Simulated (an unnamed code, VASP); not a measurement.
BaZrP in VASP and in the unnamed code

```xyz
3
Lattice="3.9001 0.0000 0.0000 0.0000 3.9001 0.0000 0.0000 0.0000 5.0168" Properties=species:S:1:pos:R:3 pbc="T T T"
Ba    1.9501    1.9501    0.0000
Zr    0.0000    0.0000    0.0000
P     0.0000    0.0000    2.5084
```

Alike in both runs: task relaxation of cell and atoms; functional PBE; k mesh 4 × 4 × 4; occupations gaussian, width 0.1 eV; no spin polarisation.

|  | VASP | unnamed code |
| --- | --- | --- |
| version | VASP 6.6.1 | unnamed code |
| potentials or method | VASP PAW PBE potentials, release 64 (Ba_sv, Zr_sv, P) | scalar-relativistic, plane waves, PAW |
| plane-wave cutoff (eV) | 600 | 420 |
| valence electrons in the cell | 27 | 27 |

|  | VASP | unnamed code | unnamed code less VASP |
| --- | --- | --- | --- |
| gap on the k mesh at the Fermi level, each at its own relaxed structure (eV) | none | none | - |
| relaxed volume (Å³/atom) | 38.55 | 37.74 | -0.809 |
| relaxed cell length with the largest relative difference (Å) | 4.826 | 4.775 | -0.0503 |
| energy change over the relaxation (meV/atom) | -621 | -538 | +82.2 |

A gap of «none» marks a metal or a gap that the smearing closes.

Caveats: the k mesh is coarse (spacing up to 0.40 Å⁻¹), so the values aren't converged; the volume moved by over 15 %. Spin-orbit coupling is left out, which matters for the levels of Ba.

How long it took:

- unnamed code: 14 s of wall time on 1 thread of an Intel Xeon 6975P-C (Granite Rapids), started by `dft run input.yaml --threads 1 --pin off --max-ram 2048MiB --backend cpu --events-out ev --progress --plain --runs-dir out`.

Each run was timed once on a host shared with other jobs, which can slow it. The unnamed code's time covers its whole relaxation, of 10 steps. The unnamed code was a development build.
